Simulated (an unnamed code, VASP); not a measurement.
**Two plane-wave programs on BaP**

The input INCAR:

```
PREC = Accurate
ENCUT = 520
EDIFF = 1E-6
ISMEAR = 1
SIGMA = 0.0271
LREAL = F
LASPH = T
NELM = 80
ALGO = Normal
ISIF = 2
LWAVE = F
LCHARG = F
GGA = PE
NBANDS = 23
```

The input KPOINTS:

```
regular mesh
0
Gamma
  5 5 3
```

POSCAR

```
BaP
1.0
    4.1886420000      0.0000000000      0.0000000000
   -2.0943210000      3.6274720000      0.0000000000
    0.0000000000      0.0000000000      6.8020140000
Ba P
2 2
Direct
    0.3333300000      0.6666700000      0.0000000000
    0.6666600000      0.3333300000      0.5000000000
    0.3333300000      0.6666700000      0.3775000000
    0.6666600000      0.3333300000      0.8775000000
```

Input for the unnamed code:

```yaml
crystal:
  lattice:
    - [4.188642, 0.0, 0.0]
    - [-2.094321, 3.627472, 0.0]
    - [0.0, 0.0, 6.802014]
  atoms:
    - { symbol: Ba, position: [0.33333, 0.66667, 0.0] }
    - { symbol: Ba, position: [0.66666, 0.33333, 0.5] }
    - { symbol: P, position: [0.33333, 0.66667, 0.3775] }
    - { symbol: P, position: [0.66666, 0.33333, 0.8775] }
  symmetry: { tolerance: 0.0003 }
kpoints:
  mp_grid: { grid: [5, 5, 3], shift: [0, 0, 0] }
magnetization:
  spin_polarized: false
scf:
  occupations: { method: cold, width: 0.0271 }
  convergence: { dr2_threshold: 1.0e-08 }
hamiltonian:
  pseudopotentials: { kind: paw }
  xc: pbe
basis:
  ecutwfc: 420
output:
  forces: true
  stress: true
  eigenvalues: true
```

The cell was built by a generator and needn't be a form met in nature.

Alike in both runs: task single point; functional PBE; k mesh 5 × 5 × 3; no spin polarisation.

```csv
,VASP,unnamed code
version,VASP 6.6.1,unnamed code
potentials or method,"VASP PAW PBE potentials, release 64 (Ba_sv, P)",PAW plane waves
plane-wave cutoff (eV),520,420
occupations,"methfessel-paxton of order 1, width 0.0271 eV","cold, width 0.0271 eV"
valence electrons in the cell,30,30
```

|  | VASP | unnamed code | unnamed code less VASP |
| --- | --- | --- | --- |
| gap on the k mesh at the Fermi level (eV) | none | none | - |
| rms of the force components (eV/Å) | 0.072 | 0.072 | +0.0007 |

Atom by atom the forces differ by 0.001 eV/Å (rms over components). A gap of «none» marks a metal or a gap that the smearing closes. The unnamed code warned: «stress_scf_threshold_loose».

 Spin-orbit coupling is left out, which matters for the levels of Ba.
